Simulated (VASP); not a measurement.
OSZICAR of a VASP run on GaAs (zinc blende):

File OSZICAR:
```
       N       E                     dE             d eps       ncg     rms          rms(c)
DAV:   1     0.649085792200E+02    0.64909E+02   -0.92550E+03   754   0.191E+03
DAV:   2    -0.182208579966E+02   -0.83129E+02   -0.80093E+02   799   0.334E+02
DAV:   3    -0.240735343388E+02   -0.58527E+01   -0.57763E+01   949   0.770E+01
DAV:   4    -0.241625609582E+02   -0.89027E-01   -0.88967E-01   822   0.104E+01
DAV:   5    -0.241640355904E+02   -0.14746E-02   -0.14745E-02   952   0.122E+00    0.279E+00
DAV:   6    -0.241347204771E+02    0.29315E-01   -0.35910E+00   784   0.230E+01    0.188E+00
DAV:   7    -0.241424208392E+02   -0.77004E-02   -0.18033E-01  1075   0.459E+00    0.126E+00
DAV:   8    -0.238630844416E+02    0.27934E+00   -0.29091E-01   754   0.649E+00    0.545E-01
DAV:   9    -0.241393891200E+02   -0.27630E+00   -0.11525E-01   764   0.441E+00    0.442E-01
DAV:  10    -0.241494349570E+02   -0.10046E-01   -0.11698E-02   864   0.156E+00    0.100E-01
DAV:  11    -0.241470071117E+02    0.24278E-02   -0.10371E-02   814   0.126E+00    0.815E-02
DAV:  12    -0.241497362359E+02   -0.27291E-02   -0.83157E-04   917   0.340E-01    0.601E-02
DAV:  13    -0.241516229042E+02   -0.18867E-02   -0.54365E-04   759   0.228E-01    0.364E-02
DAV:  14    -0.241528017347E+02   -0.11788E-02   -0.53672E-04   774   0.225E-01    0.145E-02
DAV:  15    -0.241531102521E+02   -0.30852E-03   -0.14947E-04   814   0.158E-01    0.466E-03
DAV:  16    -0.241531258501E+02   -0.15598E-04   -0.32295E-06   877   0.170E-02    0.410E-03
DAV:  17    -0.241531336464E+02   -0.77963E-05   -0.42608E-06   860   0.319E-02    0.157E-03
DAV:  18    -0.241531348760E+02   -0.12295E-05   -0.96150E-07   799   0.123E-02    0.916E-04
DAV:  19    -0.241531349130E+02   -0.36986E-07   -0.42359E-08   547   0.350E-03
   1 F= -.24153135E+02 E0= -.24153135E+02  d E =-.138512E-14
```

### Question
Which electronic solver shows in the log?

### Answer
It is blocked Davidson (ALGO = Normal, or the opening steps of other solvers). The INCAR had ALGO = Normal.

### Question
Can the final energy be trusted as converged?

### Answer
The calculation finished and met its thresholds. It stopped with EDIFF = 1E-7, NELM = 100 (TPSS meta-GGA, plane waves, VASP's PBE PAW potentials (set 64)).

The compound is GaAs in the zinc blende structure. This cell is one point of a volume scan, at 0.94 of the reference volume.
